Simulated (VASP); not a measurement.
A run of VASP 6.6.1:

File INCAR:

```
PREC = Accurate
ENCUT = 520
EDIFF = 1E-8
ISMEAR = -1
SIGMA = 0.05
LREAL = F
LASPH = T
NELM = 100
ALGO = Normal
ISIF = 2
LWAVE = F
LCHARG = F
GGA = PE
LEFG = T
NBANDS = 22
```

Contents of KPOINTS:

```
regular mesh
0
Gamma
  12 12 12
```

File POSCAR:

```
LuP
1.0
    0.0000000000      2.8166518782      2.8166518782
    2.8166518782      0.0000000000      2.8166518782
    2.8166518782      2.8166518782      0.0000000000
Lu P
1 1
Direct
    0.0000000000      0.0000000000      0.0000000000
    0.5000000000      0.5000000000      0.5000000000
```

Potentials or basis: VASP PAW PBE potentials, release 64 (Lu, P).

Launch:

```console
$ cat potpaw_PBE.64/Lu/POTCAR potpaw_PBE.64/P/POTCAR > POTCAR
$ mpirun -np 1 vasp_std > vasp.out
```

Hardware: 1 thread of Intel(R) Xeon(R) Platinum 8488C (Sapphire Rapids), on a shared host.

Problem. Estimate the wall time of this run.

Solution. Wall time 50 s on 1 thread of Intel(R) Xeon(R) Platinum 8488C (Sapphire Rapids) (shared host), peak memory 0.23 GiB. Counts: scf iterations 16, k points 72.
